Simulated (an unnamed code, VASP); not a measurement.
# SnSe2 (1T-SnSe2, 2 layers, AB): VASP beside the unnamed code

One calculation is typed for both programs; each brings its own data sets. How far apart do they land? The structure shown is the end of the unnamed-code relaxation below.

Program: the unnamed code. Level of theory: plane waves, with VASP 6.6.1 beside it; r2SCAN with D4. Results are calculated unless marked as measured.

## 1. Set-up

The cell holds 6 atoms: 4 Se and 2 Sn. Its edges and angles: a = 3.826 Å, b = 3.826 Å, c = 45.621 Å, α = 90.0°, β = 90.0°, γ = 120.0°. Vacuum lies along c.

## 2. The unnamed code: relaxation, r2SCAN with D4

The unnamed code runs on its default PAW (the set named soft_2) files.

This run makes the geometry at which the two programs are then compared.

input.yaml reads:

```yaml
crystal:
  lattice:
    - [3.87, 0.0, 0.0]
    - [-1.935, 3.3515183126, 0.0]
    - [0.0, 0.0, 45.6209780866]
  atoms:
    - { symbol: Se, position: [0.6666666667, 0.3333333333, 0.4197630301] }
    - { symbol: Sn, position: [0.0, 0.0, 0.4428937162] }
    - { symbol: Se, position: [0.3333333333, 0.6666666667, 0.4660244022] }
    - { symbol: Se, position: [0.0, 0.0, 0.5339755978] }
    - { symbol: Sn, position: [0.3333333333, 0.6666666667, 0.5571062838] }
    - { symbol: Se, position: [0.6666666667, 0.3333333333, 0.5802369699] }
  periodic: [true, true, false]
kpoints:
  mp_grid: { grid: [8, 8, 1] }
hamiltonian:
  xc: r2scan
  dispersion: d4
scf:
  occupations: { method: fermi_dirac, width: 0.05 }
  convergence: { dr2_threshold: 1.0e-09 }
relax:
  f_tol: 0.015
  max_steps: 90
  cell: {}
output:
  write_potential: true
  write_density: true
  volumetric_format: npy
```

Command:

```console
$ dft run input.yaml --threads 4 --pin off --max-ram 12288MiB --backend cpu --events-out ev --progress --plain --runs-dir out
```

Numbers of over 12 decimals in the logs are rounded to 6 here.

The program printed:

```text
Warning: relax.cell: scf.convergence.dr2_threshold = 1e-9 eV is looser than the 1.99989145901e-10 eV advised for a relaxation that steers and ends on the stress (1e-10 eV for each atom of the cell: 6, times the square of relax.cell.stress_2d_tol = 0.05 N/m over 17.3 Å (the atoms' height at the walk's start and 5 Å past either face), 2.887e-2 GPa, over a crystal's default 0.05). What an SCF threshold leaves in a stress goes as its square root, and in the free energy as the threshold itself, and one threshold admits the most on a small cell: [figures from the program's tests cut] Set scf.convergence.dr2_threshold to 1.99989145901e-10 eV or tighter. [rest of the remark cut]
Engine: dft, x86_64-unknown-linux-gnu
Pseudopotentials: kind: paw
Pseudopotential: Se, paw, valence charge 16, recommended cutoff 500 eV (meta_gga), Se.paw
Pseudopotential: Sn, paw, valence charge 14, recommended cutoff 500 eV (meta_gga), Sn.paw
Functional definition: r2SCAN
  parameter k0 = 0.174
  parameter k1 = 0.065
  parameter a1 = 4.9479
  exchange = r2scan_x(k0 = k0, k1 = k1, a1 = a1)
  correlation = r2scan_c
Crystal: 6 atoms, lattice volume = 591.721 Å³
Basis set: ecut = 500 eV, 14921 PW (Γ), exchange–correlation on 120×120×1440 points (64 copies of the dense FFT grid, shifted against one another)
Bands: 56, of which v1, the nominal top of the filled ones, is band 46 counted from 1 (45 counted from 0)
Symmetry: 12 space group operations
Space group: P-3m1 (ITA 164), of the structure as read, at distance tolerance 8.4e-5 Å
k-points: 10 of 64
Non-local potential: Se, projectors of the file, l = 0: 2, l = 1: 2, l = 2: 3, l = 3: 1
Non-local potential: Sn, projectors of the file, l = 0: 2, l = 1: 2, l = 2: 2, l = 3: 2
PAW form: soft (Blöchl's): semilocal exchange-correlation on the pseudo side does not see the compensation charge
PAW frozen core: Se, regenerated for the run's functional (the file was generated under x = pbe(κ = 0.804, μ = 0.219515), c = pbe(β = 0.066725))
PAW frozen core: Sn, regenerated for the run's functional (the file was generated under x = pbe(κ = 0.804, μ = 0.219515), c = pbe(β = 0.066725))
PAW one-centre angular grid: Se, 590 points (default); XC on 160 Gauss nodes
PAW one-centre angular grid: Sn, 590 points (default); XC on 249 of its mesh's 2787 points in the sphere
Initial density: superposition of atomic densities (neutral atoms: chi_scale 0, normalization atom), corrected by the library's trained network
Initial wavefunctions: pseudopotential atomic-orbital guess
Functional: x = r2scan, c = r2scan; τ floored in thin density (d = 2e-4 eV/Å³)
SCF iter   1: F=—  HF=-33987.424147 eV  |F-HF|=—  |Δ(HF+E_count)|=         —  Δρ=3.52e-3  dr2=9.05e-2  dr2_τ=5.81e-2  ethr=1.77e-3  ⟨swp⟩=13.7  Hψ=3446  notcnv=0  defer=10
preconditioner: auto → Resta (q_TF=auto, 2.001 Å⁻¹)  ε∞=1.5  [insulator: Δε(μ)=0.876 eV  Ē_g=11.684 eV  σ=0.050 eV  W_gap=1.00  n_scr=94 (ndim 8)  ℏωp=8.6 eV  f_vac=0.760  D(μ)=0.00/eV (n_scr^D=0)  ε∞_Penn≈1.5  vacuum switching on, ρ_ref=9.9e-3 e/Å³]
SCF iter   2: F=—  HF=-33987.552270 eV  |F-HF|=—  |Δ(HF+E_count)|=   1.28e-1  Δρ=1.89e-3  dr2=3.93e-2  dr2_τ=5.21e-4  ethr=9.84e-5  ⟨swp⟩=5.2  Hψ=1534  notcnv=0  defer=46
SCF iter   3: F=—  HF=-33987.553077 eV  |F-HF|=—  |Δ(HF+E_count)|=   8.07e-4  Δρ=1.09e-3  dr2=2.81e-2  dr2_τ=2.75e-4  ethr=4.27e-5  ⟨swp⟩=3.7  Hψ=985  notcnv=0  defer=46
SCF iter   4: F=—  HF=-33987.549744 eV  |F-HF|=—  |Δ(HF+E_count)|=   3.33e-3  Δρ=3.49e-4  dr2=4.57e-4  dr2_τ=1.39e-5  ethr=3.06e-5  ⟨swp⟩=2.9  Hψ=777  notcnv=0  defer=46
SCF iter   5: F=—  HF=-33987.550076 eV  |F-HF|=—  |Δ(HF+E_count)|=   3.32e-4  Δρ=1.18e-4  dr2=5.27e-5  dr2_τ=2.52e-6  ethr=4.97e-7  ⟨swp⟩=3.7  Hψ=1242  notcnv=0  defer=46
SCF iter   6: F=—  HF=-33987.550105 eV  |F-HF|=—  |Δ(HF+E_count)|=   2.90e-5  Δρ=3.51e-5  dr2=4.57e-6  dr2_τ=5.71e-7  ethr=5.73e-8  ⟨swp⟩=3.1  Hψ=992  notcnv=0  defer=46
SCF iter   7: F=—  HF=-33987.549918 eV  |F-HF|=—  |Δ(HF+E_count)|=   1.87e-4  Δρ=6.60e-6  dr2=2.88e-7  dr2_τ=7.99e-9  ethr=4.97e-9  ⟨swp⟩=3.2  Hψ=1162  notcnv=0  defer=46
SCF iter   8: F=—  HF=-33987.549919 eV  |F-HF|=—  |Δ(HF+E_count)|=   2.24e-7  Δρ=2.47e-6  dr2=4.25e-8  dr2_τ=2.06e-9  ethr=3.13e-10  ⟨swp⟩=3.7  Hψ=1212  notcnv=0  defer=46
SCF iter   9: F=—  HF=-33987.549919 eV  |F-HF|=—  |Δ(HF+E_count)|=   4.48e-8  Δρ=9.14e-7  dr2=5.88e-9  dr2_τ=2.21e-10  ethr=4.62e-11  ⟨swp⟩=3.2  Hψ=1130  notcnv=0  defer=46
[...]
preconditioner: auto → Resta (q_TF=auto, 2.008 Å⁻¹)  ε∞=1.7  [insulator: Δε(μ)=0.889 eV  Ē_g=10.400 eV  σ=0.050 eV  W_gap=1.00  n_scr=82 (ndim 8)  ℏωp=8.7 eV  f_vac=0.716  D(μ)=0.00/eV (n_scr^D=0)  ε∞_Penn≈1.7  vacuum switching on, ρ_ref=7.8e-3 e/Å³]
SCF iter   2: F=—  HF=-33992.921731 eV  |F-HF|=—  |Δ(HF+E_count)|=   1.85e-4  Δρ=1.88e-6  dr2=5.66e-9  dr2_τ=1.68e-9  ethr=1.07e-11  ⟨swp⟩=5.8  Hψ=1906  notcnv=0
SCF iter   3: F=-33992.921731 eV  HF=-33992.921731 eV  |F-HF|=6.00e-9  |Δ(HF+E_count)|=   1.90e-8  Δρ=9.19e-7  dr2=8.87e-10  dr2_τ=3.86e-10  ethr=1.09e-12  ⟨swp⟩=16.8  Hψ=4508  notcnv=0
SCF 9 converged in 3 iterations: F = -33992.921731 eV  dr2 = 8.87e-10
relax step   9: F+E_penalty+E_count = -33992.92173111 eV  Δ(F+E_penalty+E_count) = +1.196e-4 eV  max|allowed force component| = 4.069e-3 eV/Å  Δτ_max = 0.0000 Å  P = -0.041 N/m  Ω = 578.352 Å³  fix = [c, alpha, beta]  reactions: c -0.000 N/m  stress off target by 4.10e-2 N/m on what of the cell is left free  SCF on the basis re-selected at this cell (its energy is not comparable with the rows above)  (3 SCF iters)
basis re-selected at this cell: Δ(F+E_penalty+E_count) = +1.196e-4 eV, ΔP = -0.005 N/m vs the last step (what re-selecting the basis moved, of the pressure what is left beyond the Pulay correction that the steps carried, after the strain that the cell walked since its last selection, with what the two solves' SCF thresholds leave and, on support functions, any second-order correction that the steps lacked; it is no m [...]
WARN: The output density's exchange-correlation potential varies sharply where the density is thin. Do not read a vacuum level from v_tot or v_xc, or from such a field of the output density. On a cell that repeats whose density bears no net charge and no dipole along the vacuum's axis use v_es (v_loc + v_h of the components); under efield.dipole_correction with no amplitude use v_es + v_field, which holds any externa [...]
SCF converged after 3 iterations
Free energy (F): -33992.921731 eV
Harris-Foulkes:  -33992.921731 eV  (|F-HF|=6.00e-9)
Internal energy: -33992.921708 eV  (E = F + TS)
E sigma→0 (E₀):  -33992.921720 eV
Entropy (-TS):   -0.000023 eV (-0.004 meV/atom)
Fermi energy:    -5.846569 eV
--- Per-component energies (eV) ---
  E_band       = -3079.139987
  E_kinetic    = 848.995756
  E_local      = -459016.596698  (includes V_loc(G=0)·N_el)
  E_nonlocal   = -2444.055973
  E_hartree    = 229021.988971
  E_xc         = -1138.823736
  E_vxc        = -627.408976  (∫ρ·V_xc dr)
  E_paw        = -16030.063975  (= ΣΔE_a)
  E_vpaw       = 82.179846  (= ΣTr[D̂ρ^β])
  E_aug_tail   = -0.000841  (compensation charges beyond the density's cutoff)
  E_vtau       = 33.760785  (kinetic-family band-sum trace: ∫τ·v_τ [+ j·A + Jᵃ·Aᵃ] dr)
  E_ewald      = 214771.873693
  E_disp       = -0.650463  (pairwise vdW)
  E_core_change = -5.588441  (= ΣΔE_core)
  E_smearing   = -0.000023  (= −TS)
  E_closure    = 0.000000  (closes the sum)
  Σ components = -33992.921731   (vs F -33992.921731, Δ=0.00e0)
--- Forces (eV/Å), atoms counted from 1 ---
  atom   1  Se    -0.00000000     0.00000000    -0.00035527
  atom   2  Sn     0.00000000     0.00000000    -0.00211433
  atom   3  Se     0.00000000    -0.00000000    -0.00406921
  atom   4  Se     0.00000000     0.00000000     0.00406921
  atom   5  Sn     0.00000000    -0.00000000     0.00211433
  atom   6  Se     0.00000000    -0.00000000     0.00035527
  max |Σ_I F_I| component: 9.25e-18 eV/Å
--- 2D stress c σ (N/m, compression-positive) ---
       -0.040980       0.000000      -0.000000
        0.000000      -0.040980      -0.000000
       -0.000000      -0.000000      -0.000000
  P = ½ c Tr σ = -0.0410 N/m
--- Band table (eV; the first three rows and the last of 10) ---
  k-point 0: bands = [... 42 lower, -6.4808, -6.4808, -6.4246, -6.4246, -4.5167, -3.8474, -2.7035, -2.6939, ... 6 higher]
  k-point 1: bands = [... 42 lower, -7.1461, -6.7941, -6.4010, -6.3188, -3.8202, -3.5788, -2.1136, -1.9378, ... 6 higher]
  k-point 2: bands = [... 42 lower, -7.4428, -6.7700, -6.5164, -6.3980, -4.2230, -4.0648, -1.7944, -1.4212, ... 6 higher]
  k-point 9: bands = [... 42 lower, -7.3912, -7.3745, -7.0681, -6.9674, -4.2591, -4.0225, -0.9653, -0.6849, ... 6 higher]
  the weakly bound empty levels are not read free of the cell's end (no_gap_told)
--- Relaxed structure (8 steps of the walk, 8 accepted, 1 SCFs on fresh bases) ---
  F+E_penalty+E_count = -33992.92173111 eV   max|allowed force component| = 4.069e-3 eV/Å   (the final SCF, on the basis selected at the relaxed cell)
  cell:  # Å, volume = 578.3517 Å³
    - [3.826030, 0, 0]
    - [-1.913015, 3.313439, 0]
    - [0, 0, 45.6209780866]
  atoms:
    - { symbol: Se, position: [0.666667, 0.333333, 0.395525] }
    - { symbol: Sn, position: [-3.2439022227559154e-18, -6.487804445511829e-18, 0.430015] }
    - { symbol: Se, position: [0.333333, 0.666667, 0.464501] }
    - { symbol: Se, position: [3.835942594437697e-19, 7.671885188875398e-19, 0.535499] }
    - { symbol: Sn, position: [0.333333, 0.666667, 0.569985] }
    - { symbol: Se, position: [0.666667, 0.333333, 0.604475] }
```

Elapsed: 94 s, on 4 threads of Intel Xeon Platinum 8375C at 2.90GHz (Ice Lake), shared host; peak memory 2.6 GiB.

## 3. VASP: single point, r2SCAN with D4

The same cell, functional, mesh and smearing now go to VASP, with its own data sets.

Lines of VASP's logs that name or quote its potential files are left out.

INCAR reads:

```
SYSTEM = SnSe2
PREC = Accurate
ENCUT = 440
EDIFF = 1E-06
NELM = 300
ISMEAR = -1
SIGMA = 0.05
LREAL = .FALSE.
ALGO = Normal
METAGGA = R2SCAN
IVDW = 13
VDW_S6 = 1
VDW_S8 = 0.6018749
VDW_A1 = 0.51559235
VDW_A2 = 5.77342911
LASPH = .TRUE.
NBANDS = 32
LORBIT = 11
LWAVE = .FALSE.
LCHARG = .FALSE.
ISIF = 2
LDIPOL = .TRUE.
IDIPOL = 3
DIPOL = 0.5 0.5 0.5
LVHAR = .TRUE.
GGA_COMPAT = .FALSE.
EFERMI = MIDGAP
NELMDL = -8
LMIXTAU = .TRUE.
KPAR = 2
AMIX = 0.1
BMIX = 1E-04
```

POSCAR reads:

```
SnSe2
1.0
    3.8260301450      0.0000000000      0.0000000000
   -1.9130150725      3.3134393012      0.0000000000
    0.0000000000      0.0000000000     45.6209780866
Se Sn
4 2
Direct
    0.6666666666      0.3333333333      0.3955246771
    0.3333333333      0.6666666666      0.4645014365
    0.9999999999      1.0000000000      0.5354985635
    0.6666666666      0.3333333333      0.6044753229
    0.9999999999      1.0000000000      0.4300146083
    0.3333333333      0.6666666666      0.5699853917
```

KPOINTS reads:

```
Automatic mesh
0
Gamma
8 8 1
0 0 0
```

The projector-augmented-wave data sets are Se and Sn_d (PBE family, release 64).

Command:

```console
$ mpirun -np 2 vasp_std
```

The program printed:

```text
[banner, memory and clock lines left out]
running    2 mpi-ranks, on    1 nodes
 distrk:  each k-point on    1 cores,    2 groups
 distr:  one band on    1 cores,    1 groups

 POSCAR found type information on POSCAR SeSn
 POSCAR found :  2 types and       6 ions
|                                                                             |
|               ----> ADVICE to this user running VASP <----                  |
|                                                                             |
|     You enforced a specific xc type in the INCAR file but a different       |
|     [... a line on the potential file left out ...]
|     I HOPE YOU KNOW WHAT YOU ARE DOING!                                     |
|                                                                             |

 LDA part: xc-table for (None), standard interpolation
 POSCAR, INCAR and KPOINTS ok, starting setup
 FFT: planning ... GRIDC
 FFT: planning ... GRID_SOFT
 FFT: planning ... GRID
 WAVECAR not read
 entering main loop
       N       E                     dE             d eps       ncg     rms          rms(c)
DAV:   1     0.305803055904E+03    0.30580E+03   -0.20347E+04   792   0.116E+03
DAV:   2    -0.678767575619E+02   -0.37368E+03   -0.36797E+03   848   0.272E+02
DAV:   3    -0.116230599561E+03   -0.48354E+02   -0.47999E+02   760   0.120E+02
DAV:   4    -0.118036304004E+03   -0.18057E+01   -0.18013E+01   848   0.272E+01
DAV:   5    -0.118083391470E+03   -0.47087E-01   -0.47056E-01   880   0.432E+00
DAV:   6    -0.118085097749E+03   -0.17063E-02   -0.17059E-02   912   0.792E-01
DAV:   7    -0.118085192951E+03   -0.95201E-04   -0.95171E-04   952   0.150E-01
DAV:   8    -0.118085195783E+03   -0.28320E-05   -0.28316E-05   848   0.238E-02    0.816E+00
DAV:   9    -0.111128711448E+03    0.69565E+01   -0.63763E-01   712   0.988E+00    0.760E+00
DAV:  10    -0.103972114592E+03    0.71566E+01   -0.53765E+00   864   0.267E+01    0.375E+00
DAV:  11    -0.107569322308E+03   -0.35972E+01   -0.74093E-01   768   0.765E+00    0.252E+00
DAV:  12    -0.109207502603E+03   -0.16382E+01   -0.73563E-01   744   0.766E+00    0.161E+00
DAV:  13    -0.109212873531E+03   -0.53709E-02   -0.94099E-02   824   0.230E+00    0.101E+00
DAV:  14    -0.109195646502E+03    0.17227E-01   -0.77115E-02   752   0.191E+00    0.436E-01
[...]
DAV:  21    -0.109200991674E+03   -0.99695E-04   -0.20295E-04   768   0.114E-01    0.285E-02
DAV:  22    -0.109201076781E+03   -0.85108E-04   -0.53363E-05   848   0.513E-02    0.287E-02
DAV:  23    -0.109201109029E+03   -0.32248E-04   -0.17492E-05   720   0.210E-02    0.259E-02
DAV:  24    -0.109201174300E+03   -0.65271E-04   -0.21450E-05   736   0.396E-02    0.186E-02
DAV:  25    -0.109201193752E+03   -0.19451E-04   -0.11473E-05   688   0.238E-02    0.144E-02
DAV:  26    -0.109201190876E+03    0.28751E-05   -0.61160E-06   672   0.167E-02    0.962E-03
DAV:  27    -0.109201195542E+03   -0.46660E-05   -0.26737E-06   600   0.135E-02    0.735E-03
DAV:  28    -0.109201195034E+03    0.50792E-06   -0.10297E-06   552   0.575E-03
   1 F= -.10985106E+03 E0= -.10985105E+03  d E =-.225533E-04
```

(Part 1 of 2 ends here.)

[Lines on the potential files, build, host, timing and source positions are cut from VASP's logs without a mark.]

[Logs are printed without paths, hosts, clocks, repeated set-up lines and the standing remarks that a program may print on its own settings, such as how far it seeks lower states.]

[Hosts, paths, dates, database ids (printed as entryN), source tags and the programs' standing remarks are cut or masked in the printed files.]

[VASP runs that did not converge can be left out without a line of their own.]
